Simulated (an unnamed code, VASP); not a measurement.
# TiTe2: VASP beside the unnamed code, part 3 of 3

Aim: how closely do two programs agree when they are given the same cell, functional and k mesh? The cell is taken from a series of runs on this material, whose earlier steps may have relaxed, scaled, displaced or heated it; both programs get it as it stands.

VASP 6.6.1 and the unnamed code.

So far: The starting structure; the unnamed code: zone-centre phonons, PBE, pair 1; VASP: zone-centre phonons, PBE, pair 1; Comparison.

## Step 5: VASP: zone-centre phonons, PBE, pair 2

Level of this step: PBE, no spin polarisation; plane waves and PAW (Ti_sv, Te) (VASP).

Second derivatives magnify differences that forces hide, and they need a tight electronic threshold.

INCAR reads:

```
SYSTEM = TiTe2
PREC = Accurate
ENCUT = 500
EDIFF = 1E-08
NELM = 120
ISMEAR = 1
SIGMA = 0.2
LREAL = .FALSE.
ALGO = Normal
GGA = PE
NBANDS = 18
LASPH = .TRUE.
LORBIT = 11
LWAVE = .FALSE.
LCHARG = .FALSE.
ISIF = 2
IBRION = 8
GGA_COMPAT = .FALSE.
NELMDL = -8
KPAR = 2
```

POSCAR reads:

```
TiTe2
1.0
    3.7539879042      0.0000000000      0.0000000000
   -1.8769939521      3.2185384017      0.0000000000
    0.0000000000      0.0000000000     30.4240000000
Ti Te
1 2
Direct
    0.0000000000      0.0000000000      0.3286878780
    0.3341772546      0.6683545093      0.3862194262
    0.6658227454      0.3316454907      0.2711563298
```

KPOINTS reads:

```
Automatic mesh
0
Gamma
12 12 1
0 0 0
```

Potentials, in the order of the species: Ti_sv and Te (PBE family, release 64).

On the command line:

```console
mpirun -np 2 vasp_std
```

Numbers of over 12 decimals in the logs are rounded to 6 here.

What it wrote:

```text
[... set-up lines as in an earlier step ...]
 entering main loop
       N       E                     dE             d eps       ncg     rms          rms(c)
DAV:   1     0.150136755905E+03    0.15014E+03   -0.98916E+03  1892   0.937E+02
DAV:   2     0.176486993149E+01   -0.14837E+03   -0.14538E+03  2024   0.221E+02
DAV:   3    -0.172416977036E+02   -0.19007E+02   -0.18880E+02  2826   0.718E+01
DAV:   4    -0.183777666020E+02   -0.11361E+01   -0.11310E+01  2148   0.171E+01
[...]
DAV:  31    -0.161853536056E+02   -0.18365E-07    0.57817E-10  1116   0.746E-05    0.473E-05
DAV:  32    -0.161853536238E+02   -0.18196E-07    0.55912E-10  1144   0.437E-05    0.235E-05
DAV:  33    -0.161853536263E+02   -0.25102E-08    0.67876E-10   950   0.374E-05
   1 F= -.16185354E+02 E0= -.16186683E+02  d E =0.398694E-02
 Linear response reoptimize wavefunctions to high precision
DAV:   1    -0.161853536293E+02   -0.30182E-08    0.67707E-10  1186   0.213E-05
DAV:   2    -0.161853536293E+02   -0.90949E-11    0.69979E-10   996   0.792E-06
 Linear response DOF=           6
 Linear response progress:
[...]
RMM:  12    -0.410151199982E-01    0.39486E-07    0.15282E-07  4117   0.307E-04    0.233E-05
RMM:  13    -0.410151224257E-01   -0.24275E-08   -0.10022E-07  4182   0.178E-04    0.936E-06
RMM:  14    -0.410151254478E-01   -0.30221E-08   -0.29166E-08  4191   0.104E-04    0.650E-06
 first order change of Fermi-energy  -0.50587E-02
 force on displaced ion       2 direction 2 :   0.000  -2.934  -0.074
 Linear response progress:
  Degree of freedom:   6/  6
       N       E                     dE             d eps       ncg     rms          rms(c)
RMM:   1    -0.825780975525E-01   -0.82578E-01    0.36384E-02  3673   0.124E+00
RMM:   2    -0.809651753027E-01    0.16129E-02   -0.48342E-03  3344   0.361E-01    0.120E-01
RMM:   3    -0.811669385928E-01   -0.20176E-03   -0.93796E-04  3080   0.210E-01    0.115E-01
RMM:   4    -0.810948532328E-01    0.72085E-04   -0.43224E-04  3066   0.162E-01    0.549E-02
[...]
RMM:  17    -0.811674778218E-01   -0.10206E-06    0.39578E-08  3619   0.932E-05    0.230E-05
RMM:  18    -0.811674626823E-01    0.15140E-07    0.71017E-08  3911   0.613E-05    0.615E-06
RMM:  19    -0.811674645182E-01   -0.18359E-08   -0.69564E-08  3708   0.548E-05    0.137E-05
 first order change of Fermi-energy   0.32304E+00
 force on displaced ion       2 direction 3 :  -0.000  -0.066  -6.853
 Linear response finished
```

Parts of OUTCAR (step 5):

```text
  Total        0.0790249      0.3347649      0.0194444      0.0000000      0.0003237      0.0000000
  in kB        0.3444345      1.4590918      0.0847496      0.0000000      0.0014110      0.0000000
  external PRESSURE =       0.6294253 kB  Pullay stress =       0.0000000 kB

 POSITION                                       TOTAL-FORCE (eV/Angst)
 -----------------------------------------------------------------------------------
      0.00000      0.00000     10.00000         0.000000      0.000000      0.000000
     -0.00000      2.15112     11.75034        -0.000000     -0.000113      0.008981
      1.87699      1.06741      8.24966         0.000000      0.000113     -0.008981
 -----------------------------------------------------------------------------------
    total drift:                               -0.000000      0.000000     -0.000038

[... 1 part as in an earlier step ...]

[... 1 further part left out ...]
```

## Step 6: unnamed code: zone-centre phonons, PBE, pair 2

The same cell, functional, mesh and smearing now go to the unnamed code, which takes its cutoff from its data sets.

The cell is taken from a series of runs on this material, whose earlier steps may have relaxed, scaled, displaced or heated it; both programs get it as it stands.

input.yaml reads:

```yaml
crystal:
  lattice:
    - [3.7539879042, 0.0, 0.0]
    - [-1.8769939521, 3.2185384017, 0.0]
    - [0.0, 0.0, 30.424]
  atoms:
    - { symbol: Ti, position: [0.0, 0.0, 0.328687878] }
    - { symbol: Te, position: [0.3341772547, 0.6683545093, 0.3862194262] }
    - { symbol: Te, position: [0.6658227453, 0.3316454907, 0.2711563298] }
  periodic: [true, true, false]
kpoints:
  mp_grid: { grid: [12, 12, 1] }
hamiltonian:
  xc: pbe
  pseudopotentials: { kind: paw, paw: { folder: soft_1 } }
scf:
  occupations: { method: methfessel_paxton, width: 0.2 }
output:
  eigenvalues: true
phonons:
  method: dfpt
```

On the command line:

```console
dft run input.yaml --threads 8 --pin off --max-ram 16384MiB --backend cpu --events-out ev --progress --plain --runs-dir out
```

What it wrote:

```text
[...]
Crystal: 3 atoms, lattice volume = 367.594 Å³
Basis set: ecut = 420 eV, 7225 PW (Γ), exchange–correlation on 54×54×432 points (8 copies of the dense FFT grid, shifted against one another)
Bands: 27, of which v1, the nominal top of the filled ones, is band 22 counted from 1 (21 counted from 0)
Symmetry: 4 space group operations
[...]
k-point 2: bands = [... 18 lower, -6.2614, -5.9800, -5.7120, -5.0089, -4.4514, -3.5836, -3.3638, -2.4810, ... 1 higher]
  k-point 42: bands = [... 18 lower, -7.4937, -7.1346, -7.0817, -6.4663, -3.9095, -3.7110, -3.4248, -2.8310, ... 1 higher]
[...]
ASR residual: 1.251e-4 → 0.000e0 eV/Å²; symmetrization residual: 7.316e-5 eV/Å²
[...]
ASR residual per site (eV/Å²): 1.25e-4 7.67e-5 7.11e-5
  Γ frequencies (cm⁻¹): 0.00 0.00 0.00 92.05 92.15 134.63 158.26 160.59 264.79
[...]
[key lines of the parts left out:]
SCF converged after 12 iterations
Free energy (F): -16461.849095 eV
Fermi energy:    -4.816734 eV
```

Run time: 25 s. Hardware: 8 threads of AMD EPYC 9B45 (Zen 5), shared host; peak memory 2 GiB.

## Step 7: Comparison

What differs besides the data sets and the points named for the pairs above, as far as they apply: the data sets hold 44 valence electrons in the unnamed code (on its PAW soft_1 files) and 24 in VASP. Total energies have different zeros and are not compared.

The two programs side by side:

| quantity | unnamed code | VASP | difference |
| --- | --- | --- | --- |
| optical mode 1 to 2 (cm⁻¹) | 92.0 | 92.1 | -0.04 % |
| optical mode 3 (cm⁻¹) | 134.6 | 134.6 | +0.02 % |
| optical mode 4 (cm⁻¹) | 158.3 | 159.3 | -0.65 % |
| optical mode 5 (cm⁻¹) | 160.6 | 161.2 | -0.37 % |
| optical mode 6 (cm⁻¹) | 264.8 | 265.1 | -0.10 % |

Modes are paired by rising frequency, not by their patterns, so a pair may set unlike modes beside each other; they are those without the splitting of longitudinal modes. Where the cell holds vacuum, a pressure given here is an average over it and none of the material.

## Step 8: Results

| Item | Value |
| --- | --- |
| r.m.s. difference of the optical zone-centre modes, each program's sorted by frequency (zone-centre phonons, PBE, pair 1) | 0.51 cm⁻¹ |
| difference in optical mode 4 (zone-centre phonons, PBE, pair 1) | -0.6 % |
| r.m.s. difference of the optical zone-centre modes, each program's sorted by frequency (zone-centre phonons, PBE, pair 2) | 0.50 cm⁻¹ |
| difference in optical mode 4 (zone-centre phonons, PBE, pair 2) | -0.6 % |

In words: The r.m.s. difference of the optical zone-centre modes, each program's sorted by frequency is 0.51 cm⁻¹ (zone-centre phonons, PBE, pair 1). The data sets hold unlike numbers of valence electrons (44 in the unnamed code and 24 in VASP), so part of the differences may come from the potentials. Among the rows given in per cent, the largest difference of the zone-centre phonons, PBE, pair 1 pair is in optical mode 4, -0.6 %. Among the rows given in per cent, the largest difference of the zone-centre phonons, PBE, pair 2 pair is in optical mode 4, -0.6 %. Such differences can come from data sets, numerical settings and the points named under the comparisons, not from the functional's error against experiment.

[Lines on the potential files, build, host, timing and source positions are cut from VASP's logs without a mark.]

[Logs are printed without paths, hosts, clocks, repeated set-up lines and the standing remarks that a program may print on its own settings, such as how far it seeks lower states.]

[Hosts, paths, dates, database ids (printed as entryN), source tags and the programs' standing remarks are cut or masked in the printed files.]

[VASP runs that did not converge can be left out without a line of their own.]
